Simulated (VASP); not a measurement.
VASP runs on Ru3Rh (space group P6_3/mmc) share one base input (PBEsol GGA, plane waves, VASP's PBE PAW potentials (set 64)) and change the settings named in each case.

**KPOINTS**
```
Automatic mesh
0
Gamma
5 5 5
0 0 0
```

**INCAR**
```
PREC = Accurate
NELM = 100
SYSTEM = Ru3Rh
LASPH = T
LWAVE = F
LREAL = F
LCHARG = F
ISMEAR = 0
EDIFF = 1E-6
ISIF = 2   # forces and stress, cell fixed
LMAXMIX = 4
ALGO = Normal   # blocked Davidson
ENCUT = 300
SIGMA = 0.136   # width (eV)
GGA = PS   # PBEsol
```

**POSCAR**
```
Ru3Rh
1.0
  5.3956370000   0.0000000000   0.0000000000
 -2.6978190000   4.6727590000   0.0000000000
  0.0000000000   0.0000000000   4.2729920000
Ru Rh
6 2
Direct
  0.1666400000   0.3332800000   0.2500000000
  0.8333600000   0.6667200000   0.7500000000
  0.8333600000   0.1666400000   0.7500000000
  0.1666400000   0.8333600000   0.2500000000
  0.6667200000   0.8333600000   0.2500000000
  0.3332800000   0.1666400000   0.7500000000
  0.3333330000   0.6666670000   0.7500000000
  0.6666670000   0.3333330000   0.2500000000
```

POTCAR, in this order: Ru_pv Rh_pv (PBE.64 set). Program: vasp_std.

Q: The input is changed, and against the base run the pressure rises by 0.23 GPa; the largest force rises by 0.001 eV/Å. Which change was made?
(A) GGA_COMPAT = .FALSE., LNONCOLLINEAR = .TRUE., LSORBIT = .TRUE., MAGMOM = 0.0 0.0 0.0 0.0 0.0 0.0 0.0 0.0 0.0 0.0 0.0 0.0 0.0 0.0 0.0 0.0 0.0 0.0 0.0 0.0 0.0 0.0 0.0 0.0, program vasp_ncl
(B) GGA removed, POTCAR Ru_pv Rh_pv (LDA.64 set)
(C) KPOINTS 1×1×1 Γ-centred mesh

A: A, GGA_COMPAT = .FALSE., LNONCOLLINEAR = .TRUE., LSORBIT = .TRUE., MAGMOM = 0.0 0.0 0.0 0.0 0.0 0.0 0.0 0.0 0.0 0.0 0.0 0.0 0.0 0.0 0.0 0.0 0.0 0.0 0.0 0.0 0.0 0.0 0.0 0.0, program vasp_ncl

At this cut-off the stress carries a Pulay error, which pulls relaxed volumes low.

The structure comes from a computed database's Ru3Rh entry (P6_3/mmc); how it stands against other phases isn't given here. The cell was not relaxed at this level, and it may have been scaled.
